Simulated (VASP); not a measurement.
OSZICAR of a VASP run on AsGe63:

**OSZICAR**
```
       N       E                     dE             d eps       ncg     rms          rms(c)
DAV:   1    -0.336503833374E+03   -0.33650E+03   -0.20950E+01   322   0.115E+01    0.705E+00
DAV:   2    -0.336952892828E+03   -0.44906E+00   -0.58662E-01   339   0.114E+00    0.467E+00
DAV:   3    -0.336915090348E+03    0.37802E-01   -0.65594E-02   339   0.452E-01    0.276E+00
DAV:   4    -0.336909450194E+03    0.56402E-02   -0.20383E-02   363   0.245E-01    0.160E+00
DAV:   5    -0.336904681053E+03    0.47691E-02   -0.64415E-03   372   0.147E-01    0.927E-01
DAV:   6    -0.336900528768E+03    0.41523E-02   -0.33209E-03   364   0.112E-01    0.525E-01
DAV:   7    -0.336899206958E+03    0.13218E-02   -0.14501E-03   348   0.723E-02    0.293E-01
DAV:   8    -0.336898868305E+03    0.33865E-03   -0.40035E-04   355   0.377E-02    0.165E-01
DAV:   9    -0.336898789741E+03    0.78565E-04   -0.96936E-05   347   0.188E-02    0.935E-02
DAV:  10    -0.336898780278E+03    0.94623E-05   -0.27925E-05   259   0.105E-02
   1 F= -.33689878E+03 E0= -.33689600E+03  d E =-.555346E-02
```

Question: Which electronic solver shows in the log?

Answer: It is blocked Davidson (ALGO = Normal, or the opening steps of other solvers). The INCAR had ALGO = Normal.

Question: Can the final energy be trusted as converged?

Answer: The calculation finished and met its thresholds. It stopped with EDIFF = 1E-5, NELM = 50 (HSE06 screened hybrid, plane waves, VASP's PBE PAW potentials (set 64)). The cell is charged, with a uniform compensating background. The supercell is sampled at Γ alone, which is coarse: total energies, pressure and levels can be off, energies of defects by several tenths of an eV.

The cell is a supercell with a defect, built from Ge (diamond): As_Ge, charge +1. The cell's shape comes from a PBE relaxation. The run is not spin-polarised, so no state with unpaired spins was tried.
